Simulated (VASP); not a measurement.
TiSe$_{2}$ (1T layered) relaxed at rising pressure, in one space group throughout; other phases were not tried. The pressures are those reached. These are PBEsol GGA, VASP's PBE PAW potentials (set 64) (plane waves; VASP) values and carry that method's errors.

Without a dispersion term in the relaxation, distances and binding between the weakly bound layers, chains or molecules are unreliable, and so is what depends on them.

```tsv
P (GPa)	V (Å³/atom)	k-mesh
0.01	20.637	10×10×5
5.01	18.827	10×10×6
10.17	17.730	11×11×6
19.95	16.319	11×11×6
30.03	15.308	11×11×6
```

A change of mesh leaves a small step in the series.

**Question.** Fit an equation of state and predict the volume at 44.96 GPa.

**Answer.** Least squares on the third-order Birch-Murnaghan form, P = (3B0/2)(y⁷ − y⁵)[1 + (3/4)(B′ − 4)(y² − 1)] with y = (V0/V)^(1/3), gives V0 = 20.603 Å³/atom, B0 = 45 GPa and B′ = 5.5, and so 14.279 Å³/atom. The run gave 14.220 Å³/atom, -0.4 % from the fit.

Pressures at which the relaxation failed are left out.

The compound is TiSe2 in the 1T layered structure.
